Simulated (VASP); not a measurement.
# A VASP study of Gd (Gadolinium) (LDA + U): structure first, properties next, part 2 of 12

What structure does Gd (Gadolinium) take at this level, and what are its properties? The start is a cell from a database of measured crystal structures.

VASP 6.6.1, plane waves and PAW; the level of theory is named at each step.

Still holding for the runs below: The k-mesh is coarse for a metal.

So far, moment of the cell, from the last line of the log (μB): step 2 (magnetic start: ferromagnetic) 15.5.

## Step 3: Magnetic start: antiferromagnetic within the cell

This step: LDA, DFT+U (Gd f 5 eV), spin-polarised from an antiferromagnetic start; plane waves and PAW (Gd) (VASP 6.6.1).

Next, a pattern with opposite moments.

The input, INCAR:

```
SYSTEM = Gd
PREC = Accurate
ENCUT = 450
EDIFF = 1E-06
NELM = 150
ISMEAR = 1
SIGMA = 0.2
LREAL = .FALSE.
ALGO = Normal
GGA = CA
NBANDS = 25
ISPIN = 2
MAGMOM = 7 -7
LDAU = .TRUE.
LDAUTYPE = 2
LDAUL = 3
LDAUU = 5
LDAUJ = 0
LDAUPRINT = 1
LASPH = .TRUE.
LMAXMIX = 6
AMIX = 0.2
BMIX = 1E-04
AMIX_MAG = 0.8
BMIX_MAG = 1E-04
LORBIT = 11
LWAVE = .FALSE.
LCHARG = .FALSE.
KPAR = 4
ISIF = 2
```

The input, POSCAR:

```
Gd
1.0
    3.6360000000      0.0000000000      0.0000000000
   -1.8180000000      3.1488683682      0.0000000000
    0.0000000000      0.0000000000      5.7826000000
Gd
2
Direct
    0.3333333333      0.6666666667      0.2500000000
    0.6666666667      0.3333333333      0.7500000000
```

The input, KPOINTS:

```
Automatic mesh
0
Gamma
7 7 4
0 0 0
```

PAW data sets: Gd (PBE family, release 64).

Run with:

```
$ mpirun -np 4 vasp_std
```

The log of the run:

```text
[banner, memory and clock lines left out]
running    4 mpi-ranks, on    1 nodes
 distrk:  each k-point on    1 cores,    4 groups
 distr:  one band on    1 cores,    1 groups

 POSCAR found type information on POSCAR Gd
 POSCAR found :  1 types and       2 ions
 [... a notice as in an earlier step ...]

 LDA part: xc-table for (Slater(with rela. corr.)+CA(PZ))
 , standard interpolation
 POSCAR, INCAR and KPOINTS ok, starting setup
 FFT: planning ... GRIDC
 FFT: planning ... GRID_SOFT
 FFT: planning ... GRID
 WAVECAR not read
 entering main loop
       N       E                     dE             d eps       ncg     rms          rms(c)
DAV:   1     0.258771288374E+03    0.25877E+03   -0.11177E+04  3152   0.605E+03
DAV:   2     0.446161640611E+02   -0.21416E+03   -0.20600E+03  3378   0.479E+02
DAV:   3    -0.402166509883E+01   -0.48638E+02   -0.47631E+02  4234   0.246E+02
DAV:   4    -0.114654836786E+02   -0.74438E+01   -0.73569E+01  4735   0.855E+01
DAV:   5    -0.129091916664E+02   -0.14437E+01   -0.14415E+01  4601   0.327E+01    0.516E+01
DAV:   6    -0.216982432747E+02   -0.87891E+01   -0.11103E+01  3996   0.105E+02    0.380E+01
DAV:   7    -0.224737080030E+02   -0.77546E+00   -0.34123E+00  4576   0.237E+01    0.420E+01
DAV:   8    -0.225321244722E+02   -0.58416E-01   -0.57314E-01  3942   0.469E+00    0.514E+01
DAV:   9    -0.225751437260E+02   -0.43019E-01   -0.27626E-01  4544   0.638E+00    0.374E+01
DAV:  10    -0.225878439317E+02   -0.12700E-01   -0.77942E-02  4296   0.193E+00    0.782E+00
DAV:  11    -0.225865052690E+02    0.13387E-02   -0.21002E-02  4392   0.176E+00    0.738E+00
DAV:  12    -0.225864062454E+02    0.99024E-04   -0.41771E-03  4198   0.524E-01    0.737E+00
DAV:  13    -0.225848880543E+02    0.15182E-02   -0.22681E-03  4519   0.751E-01    0.487E+00
DAV:  14    -0.225849499640E+02   -0.61910E-04   -0.48643E-03  4624   0.109E+00    0.775E-01
DAV:  15    -0.225849350727E+02    0.14891E-04   -0.70393E-04  3746   0.298E-01    0.559E-01
DAV:  16    -0.225849456283E+02   -0.10556E-04   -0.16370E-04  4496   0.161E-01    0.209E-01
DAV:  17    -0.225849225268E+02    0.23102E-04   -0.73260E-05  4202   0.100E-01    0.790E-02
DAV:  18    -0.225849239759E+02   -0.14491E-05   -0.19954E-05  4160   0.474E-02    0.130E-01
DAV:  19    -0.225849247481E+02   -0.77222E-06   -0.70801E-06  3263   0.228E-02
   1 F= -.22584925E+02 E0= -.22586389E+02  d E =0.439397E-02  mag=    -0.0000
```

Wall time 22 s (4 MPI ranks of Intel Xeon 6975P-C (Granite Rapids), shared host); peak memory 0.75 GiB.

Parts of OUTCAR (step 3):

```text
 Found     24 irreducible k-points:

   k-points           NKPTS =     24   k-points in BZ     NKDIM =     24   number of bands    NBANDS=     25

   NELECT =      36.0000    total number of electrons

atom =   1  type =  1  l = 3

 onsite density matrix

spin component  1

  0.9897 -0.0000  0.0000 -0.0000 -0.0000 -0.0000  0.0000
 -0.0000  0.9894 -0.0000 -0.0000  0.0000  0.0000  0.0000
  0.0000 -0.0000  0.9892 -0.0000 -0.0000 -0.0000  0.0000
 -0.0000 -0.0000 -0.0000  0.9892 -0.0000  0.0000  0.0000
 -0.0000  0.0000 -0.0000 -0.0000  0.9892  0.0000  0.0000
 -0.0000  0.0000 -0.0000  0.0000  0.0000  0.9894  0.0000
  0.0000  0.0000  0.0000  0.0000  0.0000  0.0000  0.9891

spin component  2

  0.0014  0.0000  0.0000 -0.0000  0.0000 -0.0000 -0.0000
  0.0000  0.0027 -0.0000  0.0000  0.0000 -0.0000 -0.0000
  0.0000 -0.0000  0.0010 -0.0000  0.0000 -0.0000 -0.0000
 -0.0000  0.0000 -0.0000  0.0051  0.0000  0.0000 -0.0000
  0.0000  0.0000  0.0000  0.0000  0.0010  0.0000  0.0000
 -0.0000 -0.0000 -0.0000  0.0000  0.0000  0.0027  0.0000
 -0.0000 -0.0000 -0.0000 -0.0000  0.0000  0.0000  0.0006

 occupancies and eigenvectors

  o =  0.0006  v =  0.0000  0.0000  0.0000  0.0000  0.0000  0.0000  0.0000 -0.0000 -0.0000 -0.0000  0.0000  0.0000  0.0000 -1.0000      0.0000  0.0000  0.0000  0.0000  0.0000  0.0000  0.0000  0.0000  0.0000  0.0000  0.0000  0.0000  0.0000  0.0000
  o =  0.0010  v =  0.0000  0.0000  0.0000  0.0000  0.0000  0.0000  0.0000 -0.0000 -0.0000  0.0000 -0.0000 -1.0000 -0.0000 -0.0000      0.0000  0.0000  0.0000  0.0000  0.0000  0.0000  0.0000  0.0000  0.0000  0.0000  0.0000  0.0000  0.0000  0.0000
  o =  0.0010  v =  0.0000  0.0000  0.0000  0.0000  0.0000  0.0000  0.0000  0.0000 -0.0000 -1.0000 -0.0000 -0.0000 -0.0000 -0.0000      0.0000  0.0000  0.0000  0.0000  0.0000  0.0000  0.0000  0.0000  0.0000  0.0000  0.0000  0.0000  0.0000  0.0000
  o =  0.0014  v =  0.0000  0.0000  0.0000  0.0000  0.0000  0.0000  0.0000  1.0000 -0.0000  0.0000  0.0000  0.0000  0.0000 -0.0000      0.0000  0.0000  0.0000  0.0000  0.0000  0.0000  0.0000  0.0000  0.0000  0.0000  0.0000  0.0000  0.0000  0.0000
  o =  0.0027  v =  0.0000  0.0000  0.0000  0.0000  0.0000  0.0000  0.0000  0.0000 -0.0079  0.0000  0.0000 -0.0000 -1.0000 -0.0000      0.0000  0.0000  0.0000  0.0000  0.0000  0.0000  0.0000  0.0000  0.0000  0.0000  0.0000  0.0000  0.0000  0.0000
  o =  0.0027  v =  0.0000  0.0000  0.0000  0.0000  0.0000  0.0000  0.0000 -0.0000 -1.0000  0.0000 -0.0000  0.0000  0.0079  0.0000      0.0000  0.0000  0.0000  0.0000  0.0000  0.0000  0.0000  0.0000  0.0000  0.0000  0.0000  0.0000  0.0000  0.0000
  o =  0.0051  v =  0.0000  0.0000  0.0000  0.0000  0.0000  0.0000  0.0000  0.0000 -0.0000  0.0000 -1.0000 -0.0000 -0.0000 -0.0000      0.0000  0.0000  0.0000  0.0000  0.0000  0.0000  0.0000  0.0000  0.0000  0.0000  0.0000  0.0000  0.0000  0.0000
  o =  0.9891  v =  0.0000 -0.0000  0.0000  0.0000  0.0000 -0.0000 -1.0000  0.0000  0.0000  0.0000  0.0000  0.0000  0.0000  0.0000      0.0000  0.0000  0.0000  0.0000  0.0000  0.0000  0.0000  0.0000  0.0000  0.0000  0.0000  0.0000  0.0000  0.0000
  o =  0.9892  v = -0.0000  0.0000  0.0000  0.0000  1.0000 -0.0000  0.0000  0.0000  0.0000  0.0000  0.0000  0.0000  0.0000  0.0000      0.0000  0.0000  0.0000  0.0000  0.0000  0.0000  0.0000  0.0000  0.0000  0.0000  0.0000  0.0000  0.0000  0.0000
  o =  0.9892  v = -0.0000 -0.0000  1.0000  0.0000 -0.0000  0.0000  0.0000  0.0000  0.0000  0.0000  0.0000  0.0000  0.0000  0.0000      0.0000  0.0000  0.0000  0.0000  0.0000  0.0000  0.0000  0.0000  0.0000  0.0000  0.0000  0.0000  0.0000  0.0000
  o =  0.9892  v = -0.0000 -0.0000  0.0000 -1.0000  0.0000  0.0000 -0.0000  0.0000  0.0000  0.0000  0.0000  0.0000  0.0000  0.0000      0.0000  0.0000  0.0000  0.0000  0.0000  0.0000  0.0000  0.0000  0.0000  0.0000  0.0000  0.0000  0.0000  0.0000
  o =  0.9894  v = -0.0000 -0.9730 -0.0000 -0.0000  0.0000 -0.2306  0.0000  0.0000  0.0000  0.0000  0.0000  0.0000  0.0000  0.0000      0.0000  0.0000  0.0000  0.0000  0.0000  0.0000  0.0000  0.0000  0.0000  0.0000  0.0000  0.0000  0.0000  0.0000
  o =  0.9894  v =  0.0000 -0.2306 -0.0000  0.0000  0.0000  0.9730 -0.0000  0.0000  0.0000  0.0000  0.0000  0.0000  0.0000  0.0000      0.0000  0.0000  0.0000  0.0000  0.0000  0.0000  0.0000  0.0000  0.0000  0.0000  0.0000  0.0000  0.0000  0.0000
  o =  0.9897  v =  1.0000 -0.0000  0.0000 -0.0000 -0.0000 -0.0000  0.0000  0.0000  0.0000  0.0000  0.0000  0.0000  0.0000  0.0000      0.0000  0.0000  0.0000  0.0000  0.0000  0.0000  0.0000  0.0000  0.0000  0.0000  0.0000  0.0000  0.0000  0.0000

atom =   2  type =  1  l = 3

 onsite density matrix

spin component  1

  0.0014  0.0000  0.0000  0.0000 -0.0000  0.0000  0.0000
  0.0000  0.0027 -0.0000  0.0000  0.0000 -0.0000  0.0000
  0.0000 -0.0000  0.0010 -0.0000  0.0000  0.0000  0.0000
  0.0000  0.0000 -0.0000  0.0051 -0.0000  0.0000  0.0000
 -0.0000  0.0000  0.0000 -0.0000  0.0010  0.0000  0.0000
  0.0000 -0.0000  0.0000  0.0000  0.0000  0.0027  0.0000
  0.0000  0.0000  0.0000  0.0000  0.0000  0.0000  0.0006

spin component  2

  0.9897  0.0000  0.0000  0.0000 -0.0000 -0.0000 -0.0000
  0.0000  0.9894  0.0000 -0.0000  0.0000  0.0000 -0.0000
  0.0000  0.0000  0.9892 -0.0000 -0.0000  0.0000  0.0000
  0.0000 -0.0000 -0.0000  0.9892  0.0000  0.0000 -0.0000
[...]
o =  0.0010  v =  0.0000 -0.0000 -1.0000 -0.0000 -0.0000  0.0000 -0.0000  0.0000  0.0000  0.0000  0.0000  0.0000  0.0000  0.0000      0.0000  0.0000  0.0000  0.0000  0.0000  0.0000  0.0000  0.0000  0.0000  0.0000  0.0000  0.0000  0.0000  0.0000
  o =  0.0014  v =  1.0000 -0.0000  0.0000 -0.0000 -0.0000 -0.0000  0.0000  0.0000  0.0000  0.0000  0.0000  0.0000  0.0000  0.0000      0.0000  0.0000  0.0000  0.0000  0.0000  0.0000  0.0000  0.0000  0.0000  0.0000  0.0000  0.0000  0.0000  0.0000
  o =  0.0027  v =  0.0000  0.9997  0.0000 -0.0000  0.0000  0.0246  0.0000  0.0000  0.0000  0.0000  0.0000  0.0000  0.0000  0.0000      0.0000  0.0000  0.0000  0.0000  0.0000  0.0000  0.0000  0.0000  0.0000  0.0000  0.0000  0.0000  0.0000  0.0000
  o =  0.0027  v = -0.0000  0.0246 -0.0000  0.0000  0.0000 -0.9997 -0.0000  0.0000  0.0000  0.0000  0.0000  0.0000  0.0000  0.0000      0.0000  0.0000  0.0000  0.0000  0.0000  0.0000  0.0000  0.0000  0.0000  0.0000  0.0000  0.0000  0.0000  0.0000
  o =  0.0051  v =  0.0000  0.0000 -0.0000  1.0000 -0.0000  0.0000 -0.0000  0.0000  0.0000  0.0000  0.0000  0.0000  0.0000  0.0000      0.0000  0.0000  0.0000  0.0000  0.0000  0.0000  0.0000  0.0000  0.0000  0.0000  0.0000  0.0000  0.0000  0.0000
  o =  0.9891  v =  0.0000  0.0000  0.0000  0.0000  0.0000  0.0000  0.0000  0.0000  0.0000  0.0000 -0.0000 -0.0000 -0.0000  1.0000      0.0000  0.0000  0.0000  0.0000  0.0000  0.0000  0.0000  0.0000  0.0000  0.0000  0.0000  0.0000  0.0000  0.0000
  o =  0.9892  v =  0.0000  0.0000  0.0000  0.0000  0.0000  0.0000  0.0000  0.0000 -0.0000 -0.0000 -0.0000 -1.0000 -0.0000 -0.0000      0.0000  0.0000  0.0000  0.0000  0.0000  0.0000  0.0000  0.0000  0.0000  0.0000  0.0000  0.0000  0.0000  0.0000
  o =  0.9892  v =  0.0000  0.0000  0.0000  0.0000  0.0000  0.0000  0.0000 -0.0000 -0.0000  1.0000  0.0000 -0.0000 -0.0000 -0.0000      0.0000  0.0000  0.0000  0.0000  0.0000  0.0000  0.0000  0.0000  0.0000  0.0000  0.0000  0.0000  0.0000  0.0000
  o =  0.9892  v =  0.0000  0.0000  0.0000  0.0000  0.0000  0.0000  0.0000  0.0000  0.0000  0.0000 -1.0000  0.0000  0.0000 -0.0000      0.0000  0.0000  0.0000  0.0000  0.0000  0.0000  0.0000  0.0000  0.0000  0.0000  0.0000  0.0000  0.0000  0.0000
  o =  0.9894  v =  0.0000  0.0000  0.0000  0.0000  0.0000  0.0000  0.0000  0.0000 -0.0251 -0.0000  0.0000 -0.0000  0.9997  0.0000      0.0000  0.0000  0.0000  0.0000  0.0000  0.0000  0.0000  0.0000  0.0000  0.0000  0.0000  0.0000  0.0000  0.0000
  o =  0.9894  v =  0.0000  0.0000  0.0000  0.0000  0.0000  0.0000  0.0000  0.0000 -0.9997 -0.0000 -0.0000  0.0000 -0.0251  0.0000      0.0000  0.0000  0.0000  0.0000  0.0000  0.0000  0.0000  0.0000  0.0000  0.0000  0.0000  0.0000  0.0000  0.0000
  o =  0.9897  v =  0.0000  0.0000  0.0000  0.0000  0.0000  0.0000  0.0000  1.0000  0.0000  0.0000  0.0000 -0.0000 -0.0000 -0.0000      0.0000  0.0000  0.0000  0.0000  0.0000  0.0000  0.0000  0.0000  0.0000  0.0000  0.0000  0.0000  0.0000  0.0000

 E-fermi :   2.7168

 spin component 1
 k-point     1 :       0.0000    0.0000    0.0000
  band No.  band energies     occupation
    ...
     13      -4.7089      1.00000
     14      -4.7089      1.00000
     15      -4.6730      1.00000
     16      -1.9528      1.00000
     17       0.6601      1.00000
     18       4.1114     -0.00000
     19       4.1114     -0.00000
     20       4.1823     -0.00000
     21       4.5213     -0.00000
     22       4.8941     -0.00000
    ...

 k-point     2 :       0.1429   -0.0000    0.0000
  band No.  band energies     occupation
    ...
     13      -4.7178      1.00000
     14      -4.7112      1.00000
     15      -4.6877      1.00000
     16      -1.4726      1.00000
     17       1.1120      1.00000
     18       3.4597     -0.00000
     19       3.5591     -0.00000
     20       4.4065     -0.00000
     21       4.5146     -0.00000
     22       4.7121     -0.00000
    ...

 k-point     3 :       0.2857    0.0000    0.0000
  band No.  band energies     occupation
    ...
     14      -4.7154      1.00000
     15      -4.7036      1.00000
     16      -0.2879      1.00000
     17       1.7163      1.00000
     18       2.4833      1.03492
     19       2.9611     -0.03546
     20       4.0891     -0.00000
     21       4.4241     -0.00000
     22       4.4634     -0.00000
     23       5.0328     -0.00000
    ...

 k-point     4 :       0.4286   -0.0000    0.0000
  band No.  band energies     occupation
    ...
     14      -4.7060      1.00000
     15      -4.7047      1.00000
     16       0.7544      1.00000
     17       1.4770      1.00000
     18       1.8145      1.00000
     19       3.0538     -0.01920
     20       4.1534     -0.00000
     21       4.2243     -0.00000
     22       4.7104     -0.00000
     23       5.0124     -0.00000
    ...

  Total       -1.8531748     -1.8531748     -1.4870588      0.0000000      0.0000000      0.0000000
  in kB      -44.8461778    -44.8461778    -35.9863002      0.0000000      0.0000000      0.0000000
  external PRESSURE =     -41.8928853 kB  Pullay stress =       0.0000000 kB

 POSITION                                       TOTAL-FORCE (eV/Angst)
 -----------------------------------------------------------------------------------
     -0.00000      2.09925      1.44565        -0.000000     -0.000000      0.000000
      1.81800      1.04962      4.33695         0.000000      0.000000      0.000000
 -----------------------------------------------------------------------------------
    total drift:                                0.000000     -0.000000      0.000000

  FREE ENERGIE OF THE ION-ELECTRON SYSTEM (eV)
  ---------------------------------------------------
  free  energy   TOTEN  =       -22.5849247481 eV

  energy  without entropy=      -22.5893187222  energy(sigma->0) =      -22.58638941

 total charge
# of ion       s       p       d       f       tot
--------------------------------------------------
    1        2.074   5.528   0.617   6.934  15.154
    2        2.074   5.528   0.617   6.934  15.154
--------------------------------------------------
tot          4.148  11.057   1.235  13.868  30.308

 magnetization (x)
# of ion       s       p       d       f       tot
--------------------------------------------------
    1        0.010  -0.053   0.186   6.906   7.049
    2       -0.010   0.053  -0.186  -6.906  -7.049
--------------------------------------------------
tot          0.000   0.000   0.000   0.000   0.000

[... 8 parts as in an earlier step ...]

[... 7 further parts left out ...]
```

At this level the cell is under a tension of 4.2 GPa, so at these settings it is away from equilibrium.

Numbers from this step:

```
SCF cycles              : 19
bands                   : 25
free energy (TOTEN)     : -22.58 eV
energy at zero smearing : -22.59 eV
Fermi energy            : 2.717 eV
pressure                : -4.189 GPa
```

Spin moment in the PAW sphere by atom:

```
atom  spin moment in the PAW sphere (μB)
 Gd1                                7.05
 Gd2                               -7.05
```

The energy lies +27.6 meV an atom from the first pattern. The run ends antiferromagnetic with a largest moment of 7.05 μB, and the mesh shows no gap.

[end of part 2 of 12]

[Lines on the potential files, build, host, timing and source positions are cut from VASP's logs without a mark.]

[Logs are printed without paths, hosts, clocks, repeated set-up lines and the standing remarks that a program may print on its own settings, such as how far it seeks lower states.]

[Hosts, paths, dates, database ids (printed as entryN), source tags and the programs' standing remarks are cut or masked in the printed files.]

[A measured line is paired with the nearest computed mode of its activity, which favours agreement.]

[In band tables of VASP the shares of atoms and orbitals are scaled to a sum of 1 inside the atoms' spheres.]
